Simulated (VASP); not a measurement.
Wanted: the native input for a VASP 6.6.1 run.

- Task: single point
- Functional: PBE
- Potentials or basis: VASP PAW PBE potentials, release 64 (Ir, S, Se)
- Cutoff: 520 eV
- k mesh: 3 × 4 × 3
- Occupations: fermi-dirac, width 0.05 eV
- Spin: no spin polarisation
- Dipole correction: no
- Further INCAR settings: ALGO = Fast; EDIFF = 1e-07; NBANDS = 43

The structure of Ir4SeS4 (a cell with a defect) lies in POSCAR:

```
Ir4SeS4
1.0
    5.6077900000      3.2351250000      0.0001650000
   -1.8715150000      3.2390240000     -0.0006480000
    3.7402860000     -0.0027510000      5.8328030000
Ir S Se
4 4 1
Direct
    0.0099497015      0.0112599005      0.0024049595
    0.5195113634      0.4531443567      0.9544333862
    0.2435190245      0.7714899525      0.5172504103
    0.7713286027      0.2170356446      0.4809551034
    0.0541260700      0.6345269564      0.2143376422
    0.5161081272      0.1195005886      0.2513920457
    0.3974694276      0.9001128310      0.7823860485
    0.9967698635      0.3310929532      0.7870324236
    0.8012427744      0.7349895102      0.6983620171
```

The cell was built by a generator and needn't be a form met in nature.

The input as run:

INCAR

```
SYSTEM = Ir4SeS4
ALGO = Fast
EDIFF = 1E-7
ENCUT = 520
GGA = PE
ISIF = 2
ISMEAR = -1
LASPH = .True.
LCHARG = .False.
LREAL = .False.
LWAVE = .False.
NBANDS = 43
NELM = 100
PREC = Accurate
SIGMA = 0.05
```

KPOINTS

```
k-points
0
Gamma
  3 4 3
  0 0 0
```

Potentials or basis: VASP PAW PBE potentials, release 64 (Ir, S, Se).

The run is started by

```console
$ cat potpaw_PBE.64/Ir/POTCAR potpaw_PBE.64/S/POTCAR potpaw_PBE.64/Se/POTCAR > POTCAR
$ mpirun -np 1 vasp_std > vasp.out
```

Results of the run:

| Property | Result |
| --- | --- |
| Pressure | 17.2 GPa |
| Largest force | 4.543 eV/Å |
| Band gap on the k mesh | none (metal or under the smearing width) |

Caveat: the k mesh is coarse (spacing up to 0.44 Å⁻¹), so the values aren't converged; so large a pressure means that the cell lies far from this level's equilibrium, or that cutoff or potentials fall short.

Run time: 80 s on 1 thread of Intel(R) Xeon(R) 6975P-C (Granite Rapids), with other jobs on the host, peak memory 0.31 GiB.
